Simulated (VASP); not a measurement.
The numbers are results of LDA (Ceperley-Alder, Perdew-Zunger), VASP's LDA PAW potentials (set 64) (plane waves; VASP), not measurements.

The input files of a VASP run:

**POSCAR**
```
CeAs
1
    0.0000000000     2.9116679020     2.9116679020
    2.9116679020     0.0000000000     2.9116679020
    2.9116679020     2.9116679020     0.0000000000
Ce As
1 1
Direct
  0.5000000000   0.5000000000   0.5000000000
  0.0000000000   0.0000000000   0.0000000000
```

KPOINTS:
```
Automatic mesh
0
G
10 10 10
```

**INCAR**
```
SYSTEM = CeAs
PREC = Accurate; ENCUT = 530; LREAL = .FALSE.
LASPH = .TRUE.
EDIFF = 1E-7; NELM = 100; ALGO = Normal
LMAXMIX = 6
ISMEAR = 1; SIGMA = 0.1
IBRION = 6; NSW = 1; ISIF = 3
POTIM = 0.015; NFREE = 2
LWAVE = .FALSE.; LCHARG = .FALSE.
```

POTCAR, in this order: Ce As (LDA.64 set). Program: vasp_std.

The resulting files:

File OUTCAR:
```


   1 f  =    5.840991 THz    36.700028 2PiTHz  194.834486 cm-1    24.156387 meV

   2 f  =    5.840991 THz    36.700028 2PiTHz  194.834486 cm-1    24.156387 meV

   3 f  =    5.840991 THz    36.700028 2PiTHz  194.834486 cm-1    24.156387 meV

   4 f/i=    0.001258 THz     0.007907 2PiTHz    0.041977 cm-1     0.005205 meV

   5 f/i=    0.001258 THz     0.007907 2PiTHz    0.041977 cm-1     0.005205 meV

   6 f/i=    0.001258 THz     0.007907 2PiTHz    0.041977 cm-1     0.005205 meV

 ELASTIC MODULI CONTR FROM IONIC RELAXATION (kBar)
 Direction    XX          YY          ZZ          XY          YZ          ZX
 --------------------------------------------------------------------------------
 XX           0.0000      0.0000      0.0000      0.0000      0.0000      0.0000
 YY           0.0000      0.0000      0.0000      0.0000      0.0000      0.0000
 ZZ           0.0000      0.0000      0.0000      0.0000      0.0000      0.0000
 XY           0.0000      0.0000      0.0000      0.0000      0.0000      0.0000
 YZ           0.0000      0.0000      0.0000      0.0000      0.0000      0.0000
 ZX           0.0000      0.0000      0.0000      0.0000      0.0000      0.0000
 --------------------------------------------------------------------------------

 TOTAL ELASTIC MODULI (kBar)
 Direction    XX          YY          ZZ          XY          YZ          ZX
 --------------------------------------------------------------------------------
 XX        2341.8549    187.9720    187.9720      0.0000     -0.0000     -0.0000
 YY         187.9720   2341.8549    187.9720     -0.0000     -0.0000     -0.0000
 ZZ         187.9720    187.9720   2341.8549     -0.0000     -0.0000     -0.0000
 XY           0.0000     -0.0000     -0.0000    274.1805     -0.0000      0.0000
 YZ          -0.0000     -0.0000     -0.0000     -0.0000    274.1805      0.0000
 ZX          -0.0000     -0.0000     -0.0000      0.0000      0.0000    274.1805
 --------------------------------------------------------------------------------
```
(Selected blocks of OUTCAR.)

Finite-difference elastic constants of metals are sensitive to mesh and smearing; shear constants can be off by tens of GPa.

The structure comes from a computed database's CeAs entry (Fm-3m); how it stands against other phases isn't given here. It was relaxed first, which changed the volume by -12 %. The run is not spin-polarised, so no magnetic state was tried. The electron count is odd and the run is not spin-polarised, which forces a metal.
